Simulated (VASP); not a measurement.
# SnBrCl₂F: constrained RPA: how the levels kept from screening move one pair's Coulomb integrals

SnBrCl₂F, molecule in box, 5 atoms in the cell. PBE, constrained RPA for the effective Coulomb interaction; PAW potentials F_GW, Sn_d_GW, Cl_GW, Br_GW (PBE set).

Room added around the molecule (Å): 8; Target states: HOMO and LUMO; Empty bands asked for: 447; Cutoff of the response function (eV): 80.

## Input

INCAR.step1:
```
ALGO     = Normal         # electronic algorithm
EDIFF    = 1E-7           # SCF threshold, eV
ENCUT    = 490            # plane-wave cutoff, eV
GGA      = PE             # functional
ISMEAR   = -1             # smearing method
LASPH    = True           # aspherical terms in the spheres
LCHARG   = False          # write CHGCAR
LWAVE    = True           # write WAVECAR
NELM     = 150            # most SCF steps
PREC     = Accurate       # precision mode
SIGMA    = 0.02           # smearing width, eV
```

INCAR.step2, as INCAR.step1 but for:
```
- NELM = 150
+ LOPTICS = True
+ NBANDS = 468
+ NELM = 40
+ NELMIN = 12
```

INCAR.step3:
```
ALGO     = CRPA           # electronic algorithm
ENCUT    = 490            # plane-wave cutoff, eV
ENCUTGW  = 80             # cutoff of the response function
GGA      = PE             # functional
ISMEAR   = -1             # smearing method
LASPH    = True           # aspherical terms in the spheres
LCHARG   = False          # write CHGCAR
LOCALIZED_BASIS= BLOCH        
LWAVE    = False          # write WAVECAR
NBANDS   = 468            # bands
NTARGET_STATES= 21 22        
PREC     = Accurate       # precision mode
PRECFOCK = Fast         
SIGMA    = 0.02           # smearing width, eV
```

INCAR.step4, as INCAR.step3 but for:
```
+ NCRPA_BANDS = 21 22
```

INCAR.step5 to INCAR.step6 change the same tag again: NCRPA_BANDS = 20 21 22 23, 19 20 21 22 23 24.

KPOINTS:
```
k-points
0
Gamma
  1 1 1
```

POSCAR:
```
SnBrCl2F
1.0
   11.6100000000      0.0000000000      0.0000000000
    0.0000000000     11.6000000000      0.0000000000
    0.0000000000      0.0000000000     11.0400000000
F Sn Cl Br
1 1 2 1
Direct
    0.4500602900      0.4422844800      0.6377355100
    0.4930749300      0.4534310400      0.4726811500
    0.6554780400      0.3447413800      0.4493568800
    0.3445219600      0.3787586200      0.3622644900
    0.5266236000      0.6552586200      0.4272463800
```

Commands (each step's output is kept before the next begins):
```
cat potpaw_PBE.64/F_GW/POTCAR potpaw_PBE.64/Sn_d_GW/POTCAR potpaw_PBE.64/Cl_GW/POTCAR potpaw_PBE.64/Br_GW/POTCAR > POTCAR
cp INCAR.step1 INCAR
mpirun -np 4 vasp_std > vasp.out
cp INCAR.step2 INCAR
mpirun -np 4 vasp_std > vasp.out
cp INCAR.step3 INCAR
mpirun -np 4 vasp_std > vasp.out
rm WFULL*.tmp
cp INCAR.step4 INCAR
mpirun -np 4 vasp_std > vasp.out
rm WFULL*.tmp
cp INCAR.step5 INCAR
mpirun -np 4 vasp_std > vasp.out
rm WFULL*.tmp
cp INCAR.step6 INCAR
mpirun -np 4 vasp_std > vasp.out
```

## Result

- Smallest screened Coulomb mean in the table (eV): 5.93
- Largest (eV): 5.96

The same integrals with different levels kept from screening:

| Transitions left out of the screening | Number of target states | Screened Coulomb mean (eV) | Screened exchange between states (eV) | Bare exchange between states (eV) |
|---|---|---|---|---|
| nothing | 2 | 5.93 | 0.13 | 0.20 |
| HOMO and LUMO (bands 21 to 22) | 2 | 5.93 | 0.14 | 0.20 |
| HOMO-1 to LUMO+1 (bands 20 to 23) | 2 | 5.95 | 0.14 | 0.20 |
| HOMO-2 to LUMO+2 (bands 19 to 24) | 2 | 5.96 | 0.15 | 0.20 |

Target levels:

| Band | Energy (eV) | Occupation |
|---|---|---|
| 21 | -7.45 | 1.00 |
| 22 | -3.54 | 0.00 |

Limits: another level lies only 0.05 eV from the targets, so small changes of the settings can swap it in.

VASP 6.6.1 took 376 s on 4 cores (Intel Xeon 6975P-C (Granite Rapids)), a shared host.
